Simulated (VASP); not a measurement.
Calculation: r2SCAN meta-GGA, VASP's PBE PAW potentials (set 64) (plane waves; VASP).

The input files of a VASP run:

INCAR:
```
# general
SYSTEM   =  K2PtC2
PREC     =  Accurate
ENCUT    =  520   # plane-wave cut-off (eV)
LREAL    =  .False.
LASPH    =  .True.   # aspherical one-centre terms

# electronic loop
EDIFF    =  1E-6
NELM     =  100   # most electronic steps
ALGO     =  Normal   # blocked Davidson
LMAXMIX  =  6
LMIXTAU  =  .True.

# smearing
ISMEAR   =  0   # Gaussian
SIGMA    =  0.05

# functional
METAGGA  =  R2SCAN

# ions
IBRION   =  2
NSW      =  60   # most ionic steps
ISIF     =  3   # ions, shape and volume
EDIFFG   =  -0.02   # ionic stop

# output
LWAVE    =  .False.
LCHARG   =  .False.
```

File KPOINTS:
```
Automatic mesh
0
Gamma
5 5 4
0 0 0
```

POSCAR:
```
K2PtC2
1
    5.1325063958     0.0000000000     0.0000000000
   -2.5662531979     4.4448809505    -0.0000000000
   -0.0000000000    -0.0000000000     5.1600483789
K Pt C
2 1 2
Direct
  0.3333330000   0.6666670000   0.7780498873
  0.6666670000   0.3333330000   0.2219501127
  0.0000000000   1.0000000000   0.5000000000
  0.0000000000   0.0000000000   0.8758564002
  1.0000000000   1.0000000000   0.1241435998
```

POTCAR, in this order: K_sv Pt C (PBE.64 set). Program: vasp_std.

Output

File OSZICAR:
```
       N       E                     dE             d eps       ncg     rms          rms(c)
DAV:   1     0.166028657144E+03    0.16603E+03   -0.17145E+04   748   0.150E+03
DAV:   2    -0.776147822783E+02   -0.24364E+03   -0.23510E+03   888   0.372E+02
DAV:   3    -0.968707611107E+02   -0.19256E+02   -0.19131E+02  1226   0.921E+01
DAV:   4    -0.975964428204E+02   -0.72568E+00   -0.72232E+00  1148   0.166E+01
DAV:   5    -0.976226623495E+02   -0.26220E-01   -0.26218E-01  1128   0.221E+00    0.179E+01
DAV:   6    -0.872952699065E+02    0.10327E+02   -0.16061E+01   896   0.284E+01    0.718E+00
DAV:   7    -0.835139779586E+02    0.37813E+01   -0.30028E+00   940   0.124E+01    0.434E+00
DAV:   8    -0.841493882840E+02   -0.63541E+00   -0.17073E+00   934   0.830E+00    0.224E+00
DAV:   9    -0.839426261859E+02    0.20676E+00   -0.67760E-01   850   0.687E+00    0.101E+00
DAV:  10    -0.841848805128E+02   -0.24225E+00   -0.37636E-01   784   0.516E+00    0.672E-01
DAV:  11    -0.842021656915E+02   -0.17285E-01   -0.17445E-01   784   0.331E+00    0.231E-01
DAV:  12    -0.842324419687E+02   -0.30276E-01   -0.56858E-02   778   0.216E+00    0.164E-01
DAV:  13    -0.842453274745E+02   -0.12886E-01   -0.55231E-03   844   0.705E-01    0.830E-02
DAV:  14    -0.842499794064E+02   -0.46519E-02   -0.28376E-03   880   0.444E-01    0.350E-02
DAV:  15    -0.842508663078E+02   -0.88690E-03   -0.65712E-04   898   0.228E-01    0.172E-02
DAV:  16    -0.842509299352E+02   -0.63627E-04   -0.55088E-05   982   0.737E-02    0.976E-03
DAV:  17    -0.842509114627E+02    0.18473E-04   -0.19044E-05   908   0.454E-02    0.698E-03
DAV:  18    -0.842509391457E+02   -0.27683E-04   -0.58899E-06   792   0.261E-02    0.366E-03
DAV:  19    -0.842509413781E+02   -0.22324E-05   -0.31740E-06   768   0.141E-02    0.118E-03
DAV:  20    -0.842509416879E+02   -0.30978E-06   -0.36657E-07   638   0.533E-03
   1 F= -.84250942E+02 E0= -.84250942E+02  d E =-.842509E+02
       N       E                     dE             d eps       ncg     rms          rms(c)
DAV:   1    -0.837300830540E+02    0.52086E+00   -0.45716E+01   760   0.419E+01    0.472E+00
DAV:   2    -0.835948448311E+02    0.13524E+00   -0.12070E+00   934   0.776E+00    0.274E+00
DAV:   3    -0.835057002098E+02    0.89145E-01   -0.31971E-01   880   0.421E+00    0.984E-01
DAV:   4    -0.835414562176E+02   -0.35756E-01   -0.69869E-02   820   0.211E+00    0.513E-01
DAV:   5    -0.835322197482E+02    0.92365E-02   -0.29172E-02   826   0.155E+00    0.179E-01
DAV:   6    -0.835476666312E+02   -0.15447E-01   -0.16454E-02   868   0.106E+00    0.113E-01
DAV:   7    -0.835484727873E+02   -0.80616E-03   -0.90342E-04  1012   0.228E-01    0.495E-02
DAV:   8    -0.835484281582E+02    0.44629E-04   -0.82039E-04   844   0.278E-01    0.172E-02
DAV:   9    -0.835486166802E+02   -0.18852E-03   -0.73571E-04   820   0.247E-01    0.153E-02
DAV:  10    -0.835487211809E+02   -0.10450E-03   -0.11018E-04   892   0.937E-02    0.612E-03
DAV:  11    -0.835487230207E+02   -0.18399E-05   -0.93802E-06   934   0.226E-02    0.352E-03
DAV:  12    -0.835487241196E+02   -0.10989E-05   -0.34958E-06   804   0.160E-02    0.103E-03
DAV:  13    -0.835487243822E+02   -0.26261E-06   -0.24694E-07   620   0.464E-03
   2 F= -.83548724E+02 E0= -.83548724E+02  d E =0.702217E+00
       N       E                     dE             d eps       ncg     rms          rms(c)
DAV:   1    -0.844035072927E+02   -0.85478E+00   -0.31556E+01   772   0.356E+01    0.414E+00
DAV:   2    -0.842935617187E+02    0.10995E+00   -0.10093E+00   922   0.650E+00    0.228E+00
DAV:   3    -0.842648643084E+02    0.28697E-01   -0.15754E-01   826   0.314E+00    0.993E-01
DAV:   4    -0.842608937099E+02    0.39706E-02   -0.46364E-02   826   0.177E+00    0.520E-01
DAV:   5    -0.842703439372E+02   -0.94502E-02   -0.16369E-02   790   0.119E+00    0.153E-01
DAV:   6    -0.842730489139E+02   -0.27050E-02   -0.63055E-03   926   0.654E-01    0.120E-01
DAV:   7    -0.842741888605E+02   -0.11399E-02   -0.12098E-03  1004   0.256E-01    0.581E-02
DAV:   8    -0.842744131782E+02   -0.22432E-03   -0.63801E-04   796   0.220E-01    0.135E-02
DAV:   9    -0.842745109811E+02   -0.97803E-04   -0.24165E-04   808   0.134E-01    0.119E-02
DAV:  10    -0.842745551372E+02   -0.44156E-04   -0.48346E-05   898   0.607E-02    0.455E-03
DAV:  11    -0.842745586723E+02   -0.35351E-05   -0.70249E-06   758   0.240E-02    0.180E-03
DAV:  12    -0.842745608576E+02   -0.21853E-05   -0.14581E-06   646   0.105E-02    0.699E-04
DAV:  13    -0.842745608195E+02    0.38022E-07   -0.16392E-07   596   0.353E-03
   3 F= -.84274561E+02 E0= -.84274561E+02  d E =-.236191E-01
       N       E                     dE             d eps       ncg     rms          rms(c)
DAV:   1    -0.842748058672E+02   -0.24501E-03   -0.98205E-03   784   0.625E-01    0.746E-02
DAV:   2    -0.842747769340E+02    0.28933E-04   -0.25331E-04   922   0.107E-01    0.421E-02
DAV:   3    -0.842747647225E+02    0.12212E-04   -0.54072E-05   868   0.579E-02    0.151E-02
DAV:   4    -0.842747686513E+02   -0.39288E-05   -0.14683E-05   856   0.312E-02    0.789E-03
DAV:   5    -0.842747701426E+02   -0.14913E-05   -0.43247E-06   722   0.195E-02    0.264E-03
DAV:   6    -0.842747717033E+02   -0.15608E-05   -0.22042E-06   768   0.113E-02    0.187E-03
DAV:   7    -0.842747721471E+02   -0.44379E-06   -0.34188E-07   536   0.436E-03
   4 F= -.84274772E+02 E0= -.84274772E+02  d E =-.238305E-01
       N       E                     dE             d eps       ncg     rms          rms(c)
DAV:   1    -0.844058858000E+02   -0.13111E+00   -0.67880E+00   778   0.220E+01    0.293E+00
DAV:   2    -0.842710560798E+02    0.13483E+00   -0.51655E-01  1028   0.602E+00    0.138E+00
DAV:   3    -0.842542162677E+02    0.16840E-01   -0.66444E-02  1054   0.230E+00    0.660E-01
DAV:   4    -0.842493513296E+02    0.48649E-02   -0.28763E-02   904   0.147E+00    0.316E-01
DAV:   5    -0.842356389879E+02    0.13712E-01   -0.23569E-02   982   0.137E+00    0.129E-01
DAV:   6    -0.842541872896E+02   -0.18548E-01   -0.11951E-02   784   0.900E-01    0.723E-02
DAV:   7    -0.842548063605E+02   -0.61907E-03   -0.11265E-03   960   0.288E-01    0.489E-02
DAV:   8    -0.842550402869E+02   -0.23393E-03   -0.22998E-04   984   0.127E-01    0.186E-02
DAV:   9    -0.842551083271E+02   -0.68040E-04   -0.80218E-05   948   0.759E-02    0.606E-03
DAV:  10    -0.842551149242E+02   -0.65971E-05   -0.10525E-05   900   0.273E-02    0.343E-03
DAV:  11    -0.842551154667E+02   -0.54248E-06   -0.50603E-06   756   0.187E-02
   5 F= -.84255115E+02 E0= -.84255115E+02  d E =0.196567E-01
       N       E                     dE             d eps       ncg     rms          rms(c)
DAV:   1    -0.843450476881E+02   -0.89933E-01   -0.27795E+00   790   0.142E+01    0.193E+00
DAV:   2    -0.842873036134E+02    0.57744E-01   -0.21053E-01  1046   0.380E+00    0.839E-01
DAV:   3    -0.842839972824E+02    0.33063E-02   -0.25385E-02   866   0.146E+00    0.396E-01
DAV:   4    -0.842816747286E+02    0.23226E-02   -0.13853E-02  1134   0.932E-01    0.192E-01
DAV:   5    -0.842826867858E+02   -0.10121E-02   -0.32598E-03   884   0.497E-01    0.874E-02
DAV:   6    -0.842835279856E+02   -0.84120E-03   -0.18576E-03   832   0.322E-01    0.501E-02
DAV:   7    -0.842838193169E+02   -0.29133E-03   -0.43633E-04   790   0.193E-01    0.176E-02
DAV:   8    -0.842839440336E+02   -0.12472E-03   -0.15991E-04  1016   0.100E-01    0.925E-03
DAV:   9    -0.842839533750E+02   -0.93414E-05   -0.35328E-05   874   0.527E-02    0.450E-03
DAV:  10    -0.842839630026E+02   -0.96275E-05   -0.52444E-06   764   0.216E-02    0.169E-03
DAV:  11    -0.842839616700E+02    0.13325E-05   -0.16644E-06   772   0.105E-02    0.109E-03
DAV:  12    -0.842839636875E+02   -0.20174E-05   -0.74600E-07   584   0.843E-03    0.609E-04
DAV:  13    -0.842839633743E+02    0.31323E-06   -0.11240E-07   500   0.284E-03
   6 F= -.84283963E+02 E0= -.84283963E+02  d E =-.919123E-02
```

OUTCAR:
```
------------------------ aborting loop because EDIFF is reached ----------------------------------------
  FORCE on cell =-STRESS in cart. coord.  units (eV):
  Direction    XX          YY          ZZ          XY          YZ          ZX
  --------------------------------------------------------------------------------------
  Total       -0.0753902     -0.0753902     -0.0296740     -0.0000000     -0.0000000      0.0000000
  in kB       -1.0147791     -1.0147791     -0.3994228     -0.0000000     -0.0000000      0.0000000
  external PRESSURE =      -0.8096603 kB  Pullay stress =       0.0000000 kB
  volume of cell :      119.03
      direct lattice vectors                 reciprocal lattice vectors
     5.132990531  0.000000000  0.000000000     0.194818205  0.112478342  0.000000000
    -2.566495266  4.445300224 -0.000000000     0.000000000  0.224956684  0.000000000
    -0.000000000 -0.000000000  5.216541412     0.000000000  0.000000000  0.191697894
 POSITION                                       TOTAL-FORCE (eV/Angst)
 -----------------------------------------------------------------------------------
     -0.00000      2.96353      4.05905        -0.000000      0.000000     -0.004518
      2.56650      1.48177      1.15749         0.000000     -0.000000      0.004518
      0.00000     -0.00000      2.60827        -0.000000      0.000000      0.000000
      0.00000     -0.00000      4.58359        -0.000000     -0.000000      0.013975
      0.00000     -0.00000      0.63295        -0.000000      0.000000     -0.013975
 -----------------------------------------------------------------------------------
    total drift:                                0.000000     -0.000000      0.000000
  FREE ENERGIE OF THE ION-ELECTRON SYSTEM (eV)
  ---------------------------------------------------
  free  energy   TOTEN  =       -84.2839633743 eV

  energy  without entropy=      -84.2839633743  energy(sigma->0) =      -84.28396337

 reached required accuracy - stopping structural energy minimisation
```
(Selected blocks of OUTCAR.)

File CONTCAR:
```
K2PtC2
   1.00000000000000
     5.1329905314449888    0.0000000000000000    0.0000000000000000
    -2.5664952657224944    4.4453002242749786   -0.0000000000000000
    -0.0000000000000000   -0.0000000000000000    5.2165414116979090
  K               Pt              C
     2     1     2
Direct
     0.3333330000000032    0.6666669999999968    0.7781120045997726
     0.6666669999999968    0.3333330000000032    0.2218879954002275
     0.0000000000000000    0.0000000000000000    0.5000000000000000
     0.0000000000000000    0.0000000000000000    0.8786651284832941
     0.0000000000000000    0.0000000000000000    0.1213348715167059
```

The structure comes from a computed database's K2PtC2 entry (P-3m1); how it stands against other phases isn't given here. This run relaxes it. Symmetry was kept, so distortions that lower it aren't found. The start is the result of an earlier pass.
